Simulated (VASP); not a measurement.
# SiB: interstitial O from one void to a neighbouring one

Wanted: the minimum-energy path in SiB for this move: interstitial O from one void to a neighbouring one. The cell takes the structure of HfB from the COD database, with elements swapped. The cell is invented: it takes the structure of COD entry 1511179, HfB (space group 225 there), with some of its atoms replaced by other elements, volume scaled by an estimate. It may not be a known or stable phase.

Main program and level: VASP 6.6.1; PBE; plane waves and PAW (Si, B), in the first sound run; inputs show where later runs differ.

## Step 1: The host crystal

It takes space group Fm-3m (No. 225, cubic). Conventional cell: a = 4.927 Å, b = 4.927 Å, c = 4.927 Å, α = 90.00°, β = 90.00°, γ = 90.00°. Si has 6 B at 2.46 Å nearest. Nearest to B lie 6 Si at 2.46 Å. It derives from HfB. It takes the structure of COD entry 1511179, HfB (space group 225 there), with some of its atoms replaced by other elements, volume scaled by an estimate. Farther neighbours are not listed.

As a file:

```xyz
2
Lattice="0.0000 2.4633 2.4633 2.4633 0.0000 2.4633 2.4633 2.4633 0.0000" Properties=species:S:1:pos:R:3 pbc="T T T"
Si    2.4633    2.4633    2.4633
B     0.0000    0.0000    0.0000
```

## Step 2: Relax the host

The later steps need the crystal at this functional's own lattice; a raised cutoff keeps the stress reliable while the cell changes.

Input file INCAR:

```
SYSTEM = SiB
PREC = Accurate
ENCUT = 420
EDIFF = 1E-06
NELM = 120
ISMEAR = 0
SIGMA = 0.1
LREAL = .FALSE.
ALGO = Normal
GGA = PE
NBANDS = 9
LORBIT = 11
LWAVE = .FALSE.
LCHARG = .FALSE.
KPAR = 3
IBRION = 2
NSW = 40
ISIF = 3
EDIFFG = -0.02
POTIM = 0.4
```

Input file POSCAR:

```
SiB
1.0
    0.0000000000      2.4633270000      2.4633270000
    2.4633270000      0.0000000000      2.4633270000
    2.4633270000      2.4633270000      0.0000000000
Si B
1 1
Direct
    0.5000000000      0.5000000000      0.5000000000
    0.0000000000      0.0000000000      0.0000000000
```

Input file KPOINTS:

```
Automatic mesh
0
Gamma
7 7 7
0 0 0
```

Potentials, in the order of the species: Si and B (PBE family, release 64).

Started as:

```sh
$ mpirun -np 3 vasp_std
```

What it wrote:

```text
[banner, memory and clock lines left out]
running    3 mpi-ranks, on    1 nodes
 distrk:  each k-point on    1 cores,    3 groups
 distr:  one band on    1 cores,    1 groups

 POSCAR found type information on POSCAR SiB
 POSCAR found :  2 types and       2 ions
 LDA part: xc-table for (Slater+PW92), standard interpolation
 POSCAR, INCAR and KPOINTS ok, starting setup
 FFT: planning ... GRIDC
 FFT: planning ... GRID_SOFT
 FFT: planning ... GRID
 WAVECAR not read
 entering main loop
       N       E                     dE             d eps       ncg     rms          rms(c)
DAV:   1     0.117112311700E+01    0.11711E+01   -0.26525E+03   360   0.531E+02
DAV:   2    -0.954925763020E+01   -0.10720E+02   -0.10517E+02   533   0.664E+01
DAV:   3    -0.991022225235E+01   -0.36096E+00   -0.35630E+00   414   0.102E+01
DAV:   4    -0.991241702277E+01   -0.21948E-02   -0.21918E-02   514   0.929E-01
DAV:   5    -0.991241930487E+01   -0.22821E-05   -0.22819E-05   424   0.243E-02    0.263E+00
DAV:   6    -0.977523228978E+01    0.13719E+00   -0.49191E-01   391   0.277E+00    0.127E+00
DAV:   7    -0.977373069363E+01    0.15016E-02   -0.50529E-02   475   0.121E+00    0.478E-01
DAV:   8    -0.977491951009E+01   -0.11888E-02   -0.21590E-03   397   0.352E-01    0.100E-01
DAV:   9    -0.977508191380E+01   -0.16240E-03   -0.20219E-04   444   0.103E-01    0.527E-02
DAV:  10    -0.977508997472E+01   -0.80609E-05   -0.21476E-05   448   0.308E-02    0.101E-02
DAV:  11    -0.977508893538E+01    0.10393E-05   -0.20966E-06   421   0.725E-03    0.181E-03
DAV:  12    -0.977508886222E+01    0.73157E-07   -0.10395E-07   215   0.250E-03
   1 F= -.97750889E+01 E0= -.97705749E+01  d E =-.977509E+01
 curvature:   0.00 expect dE= 0.000E+00 dE for cont linesearch  0.000E+00
 trial: gam= 0.00000 g(F)=  0.137E-66 g(S)=  0.148E+01 ort = 0.000E+00 (trialstep = 0.100E+01)
 search vector abs. value=  0.148E+01
 bond charge predicted
       N       E                     dE             d eps       ncg     rms          rms(c)
DAV:   1    -0.111830939340E+02   -0.14080E+01   -0.18805E+01   419   0.319E+01    0.351E+00
DAV:   2    -0.109993055832E+02    0.18379E+00   -0.17568E-01   435   0.295E+00    0.204E+00
DAV:   3    -0.108977850179E+02    0.10152E+00   -0.11724E-01   398   0.183E+00    0.717E-01
DAV:   4    -0.108968411122E+02    0.94391E-03   -0.14513E-03   510   0.290E-01    0.484E-01
DAV:   5    -0.108965342281E+02    0.30688E-03   -0.47935E-04   447   0.127E-01    0.106E-01
DAV:   6    -0.108965297178E+02    0.45103E-05   -0.25447E-05   419   0.330E-02    0.299E-02
DAV:   7    -0.108965306406E+02   -0.92284E-06   -0.85618E-07   279   0.646E-03
   2 F= -.10896531E+02 E0= -.10893076E+02  d E =-.112144E+01
[... from here on, the cycles between the ionic steps are left out ...]
   3 F= -.10962950E+02 E0= -.10959107E+02  d E =-.118786E+01
   4 F= -.10966225E+02 E0= -.10962645E+02  d E =-.119114E+01
   5 F= -.10965975E+02 E0= -.10962388E+02  d E =-.119089E+01
   6 F= -.10965994E+02 E0= -.10962408E+02  d E =-.193274E-04
   7 F= -.10966051E+02 E0= -.10962468E+02  d E =-.760211E-04
   8 F= -.10966052E+02 E0= -.10962469E+02  d E =-.767475E-06
   9 F= -.10966054E+02 E0= -.10962471E+02  d E =-.303625E-05
  10 F= -.10966058E+02 E0= -.10962476E+02  d E =-.748819E-05
  11 F= -.10966067E+02 E0= -.10962485E+02  d E =-.162857E-04
  12 F= -.10966084E+02 E0= -.10962503E+02  d E =-.334376E-04
  13 F= -.10966117E+02 E0= -.10962538E+02  d E =-.659636E-04
  14 F= -.10966175E+02 E0= -.10962598E+02  d E =-.123876E-03
  15 F= -.10966261E+02 E0= -.10962688E+02  d E =-.210027E-03
 curvature:  -0.25 expect dE=-0.334E-04 dE for cont linesearch -0.334E-04
 ZBRENT: increasing intervall
 opt :   0.8761  next Energy=   -10.966308 (dE=-0.257E-03)
 bond charge predicted
       N       E                     dE             d eps       ncg     rms          rms(c)
DAV:   1    -0.109663289217E+02   -0.67032E-04   -0.11248E-03   449   0.258E-01    0.305E-02
DAV:   2    -0.109663193574E+02    0.95643E-05   -0.70212E-06   464   0.201E-02    0.179E-02
DAV:   3    -0.109663147450E+02    0.46124E-05   -0.57682E-06   409   0.132E-02    0.529E-03
DAV:   4    -0.109663148095E+02   -0.64444E-07   -0.50775E-08   183   0.182E-03
  16 F= -.10966315E+02 E0= -.10962741E+02  d E =-.263837E-03
 curvature:  -0.35 expect dE=-0.203E-05 dE for cont linesearch -0.203E-05
 trial: gam= 0.00000 g(F)=  0.150E-65 g(S)=  0.583E-05 ort =-0.621E-04 (trialstep = 0.176E+00)
 search vector abs. value=  0.583E-05
 reached required accuracy - stopping structural energy minimisation
```

Run time: 9.4 s. Hardware: 3 MPI ranks of AMD EPYC 7R43, shared host; peak memory 0.3 GiB.

Lines that name or quote the potential files are left out of all logs, and their timing lines are given in words.

From OUTCAR (step 2):

```text
ion  position               nearest neighbor table
   1  0.500  0.500  0.500-   2 2.46   2 2.46   2 2.46   2 2.46   2 2.46   2 2.46
   2  0.000  0.000  0.000-   1 2.46   1 2.46   1 2.46   1 2.46   1 2.46   1 2.46

  LATTYP: Found a face centered cubic cell.
 ALAT       =     4.9266540000

 Subroutine GETGRP returns: Found 48 space group operations
 (whereof 48 operations were pure point group operations)

The static configuration has the point symmetry O_h .

 Found     20 irreducible k-points:

   k-points           NKPTS =     20   k-points in BZ     NKDIM =     20   number of bands    NBANDS=      9

   dimension x,y,z NGX =    24 NGY =   24 NGZ =   24
   dimension x,y,z NGXF=    48 NGYF=   48 NGZF=   48

   ENCUT  =  420.0 eV  30.87 Ry    5.56 a.u.   5.82  5.82  5.82*2*pi/ulx,y,z

   NELECT =       7.0000    total number of electrons

 k-points in reciprocal lattice and weights: Automatic mesh
   0.00000000  0.00000000  0.00000000       0.003
   0.14285714  0.00000000  0.00000000       0.023
   0.28571429  0.00000000  0.00000000       0.023
   0.42857143  0.00000000  0.00000000       0.023
   0.14285714  0.14285714  0.00000000       0.017
   0.28571429  0.14285714  0.00000000       0.070
   0.42857143  0.14285714  0.00000000       0.070
  -0.42857143  0.14285714  0.00000000       0.070
  -0.28571429  0.14285714  0.00000000       0.070
[...]
-0.42857143  0.42857143  0.14285714       0.070
  -0.28571429  0.42857143  0.14285714       0.070

 average (electrostatic) potential at core
       1 -80.2132       2 -22.9395

 E-fermi :   9.2201

 k-point     1 :       0.0000    0.0000    0.0000
  band No.  band energies     occupation
      1      -5.6447      2.00000
      2      11.2820      0.00000
      3      11.2820      0.00000
      4      11.2820      0.00000
      5      18.0529      0.00000
      6      18.0529      0.00000
    ...

 k-point     2 :       0.1429    0.0000    0.0000
  band No.  band energies     occupation
      1      -5.1987      2.00000
      2       8.9742      1.99949
      3      11.0339      0.00000
      4      11.0339      0.00000
      5      17.8109      0.00000
      6      18.0017      0.00000
      7      18.0017      0.00000
    ...

 k-point     3 :       0.2857    0.0000    0.0000
  band No.  band energies     occupation
      1      -3.8682      2.00000
      2       5.0178      2.00000
      3      10.6975      0.00000
      4      10.6975      0.00000
      5      15.5140      0.00000
      6      15.5140      0.00000
      7      17.3936      0.00000
    ...

  Total        0.0100383      0.0100383      0.0100383      0.0000000     -0.0000000      0.0000000
  in kB        0.8016090      0.8016090      0.8016090      0.0000000     -0.0000000      0.0000000
  external PRESSURE =       0.8016090 kB  Pullay stress =       0.0000000 kB

  energy-cutoff  :      420.00
  volume of cell :       20.06
      direct lattice vectors                 reciprocal lattice vectors
     0.000000000  2.156717814  2.156717814    -0.231833760  0.231833760  0.231833760
     2.156717814 -0.000000000  2.156717814     0.231833760 -0.231833760  0.231833760
     2.156717814  2.156717814  0.000000000     0.231833760  0.231833760 -0.231833760

 POSITION                                       TOTAL-FORCE (eV/Angst)
 -----------------------------------------------------------------------------------
      2.15672      2.15672      2.15672        -0.000000      0.000000     -0.000000
      0.00000      0.00000      0.00000         0.000000      0.000000      0.000000
 -----------------------------------------------------------------------------------
    total drift:                                0.000000     -0.000000     -0.000000

  FREE ENERGIE OF THE ION-ELECTRON SYSTEM (eV)
  ---------------------------------------------------
  free  energy   TOTEN  =       -10.9663148095 eV

  energy  without entropy=      -10.9591671162  energy(sigma->0) =      -10.96274096

 reached required accuracy - stopping structural energy minimisation

 total charge
# of ion       s       p       d       tot
------------------------------------------
    1        0.719   0.860   0.000   1.579
    2        0.712   1.162   0.000   1.874
--------------------------------------------------
tot          1.431   2.022   0.000   3.453

[... 3 further parts left out ...]
```

CONTCAR:

```
SiB
   1.00000000000000
     0.0000000000000000    2.1567178139602268    2.1567178139602268
     2.1567178139602268   -0.0000000000000000    2.1567178139602268
     2.1567178139602268    2.1567178139602268    0.0000000000000000
  Si              B
     1     1
Direct
     0.5000000000000000    0.5000000000000000    0.5000000000000000
     0.0000000000000000    0.0000000000000000    0.0000000000000000
```

This run has no spin polarisation. Its electron count is odd, so without a moment it is a metal by construction. The k-mesh is coarse for a metal. After so large a change of volume the plane waves of the start cell no longer fit, so the final stress carries a basis-set error. The run keeps the 48 symmetry operations of its start, so it cannot find a distortion of lower symmetry.

Relaxation path:

| step | energy less that of the first step (eV) | largest force (eV/Å) | pressure (GPa) | volume (Å³) |
| --- | --- | --- | --- | --- |
| 1 | 0.0000 | 0.0000 | -27.13 | 29.89 |
| 2 | -1.1214 | 0.0000 | -11.48 | 21.96 |
| 3 | -1.1879 | 0.0000 | -2.77 | 20.44 |
| 4 | -1.1911 | 0.0000 | 0.51 | 20.01 |
| 5 | -1.1909 | 0.0000 | -0.94 | 20.19 |
| 6 | -1.1909 | 0.0000 | -0.93 | 20.18 |
| 7 | -1.1910 | 0.0000 | -0.85 | 20.17 |
| 8 | -1.1910 | 0.0000 | -0.84 | 20.17 |
| 9 | -1.1910 | 0.0000 | -0.83 | 20.17 |
| 10 | -1.1910 | 0.0000 | -0.83 | 20.17 |
| 11 | -1.1910 | 0.0000 | -0.81 | 20.17 |
| 12 | -1.1910 | 0.0000 | -0.79 | 20.17 |
| 13 | -1.1910 | 0.0000 | -0.74 | 20.16 |
| 14 | -1.1911 | 0.0000 | -0.63 | 20.15 |
| 15 | -1.1912 | 0.0000 | -0.39 | 20.12 |
| 16 | -1.1912 | 0.0000 | 0.08 | 20.06 |

| cell as run | before | after | change |
| --- | --- | --- | --- |
| a (Å) | 3.484 | 3.050 | -12.4 % |
| b (Å) | 3.484 | 3.050 | -12.4 % |
| c (Å) | 3.484 | 3.050 | -12.4 % |
| volume (Å³/atom) | 14.95 | 10.03 | -32.9 % |

The relaxed structure:

```
Si B
1.0
     0.00000    2.15672    2.15672
     2.15672    0.00000    2.15672
     2.15672    2.15672    0.00000
Si B
1 1
Cartesian
  2.1567 2.1567 2.1567
  0.0000 0.0000 0.0000
```

Numbers from this step:

```yaml
electronic_cycles: 59
electrons: 7
free_energy_toten: -10.97 eV
energy_at_zero_smearing: -10.96 eV
fermi_energy: 9.220 eV
labelled_metallic_from_the_levels_on_this_mesh: yes
```

The run ended after 16 ionic steps, 1.191 eV below its first step, once forces and stress met EDIFFG = -0.02.

[end of part 1 of 4]

[Lines on the potential files, build, host, timing and source positions are cut from VASP's logs without a mark.]

[Logs are printed without paths, hosts, clocks, repeated set-up lines and the standing remarks that a program may print on its own settings, such as how far it seeks lower states.]

[Hosts, paths, dates, database ids (printed as entryN), source tags and the programs' standing remarks are cut or masked in the printed files.]

[Runs that stopped without an error message from VASP are left out.]
